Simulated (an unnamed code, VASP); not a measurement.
# Fe2WO4: VASP beside the unnamed code

```
W Fe O
1.0
     3.29337    0.00000    0.00000
    -1.64669    2.85215    0.00000
     0.00000   -1.90143    8.06608
W Fe O
1 2 4
Direct
  0.00000 0.00000 0.00000
  0.21518 0.43036 0.64554
  0.78482 0.56964 0.35446
  0.12810 0.25620 0.38430
  0.87190 0.74380 0.61570
  0.29260 0.58520 0.87780
  0.70740 0.41480 0.12220
```

Alike in both runs: task single point; functional PBE; k mesh 8 × 8 × 8; no spin polarisation.

```csv
,VASP,unnamed code
version,VASP 6.6.1,unnamed code
potentials or method,"VASP PAW PBE potentials, release 64 (W_sv, Fe, O)",PAW plane waves
plane-wave cutoff (eV),520,420
occupations,"methfessel-paxton of order 1, width 0.0365 eV","cold, width 0.0365 eV"
valence electrons in the cell,54,70
```

The unnamed code gave:

* pressure (GPa): -7.9
* largest component of the traceless stress (GPa): 15.12
* rms of the force components (eV/Å): 0.356

Problem. What did VASP give for the same quantities?

Solution. Pressure (GPa): -6.6; largest component of the traceless stress (GPa): 15.01; rms of the force components (eV/Å): 0.368.

Atom by atom the forces differ by 0.034 eV/Å (rms over components). The two sets of potentials don't hold the same shells in valence. The unnamed code warned: «structure_snapped_to_symmetry».

Caveats: the run has no spin polarisation; semilocal functionals often make such compounds metallic where correlation or magnetic order opens a gap, which also shifts bond lengths. With open d or f shells a metallic result of PBE can be an artefact of self-interaction; +U or a hybrid may open a gap. Spin-orbit coupling is left out, which matters for the levels of W.
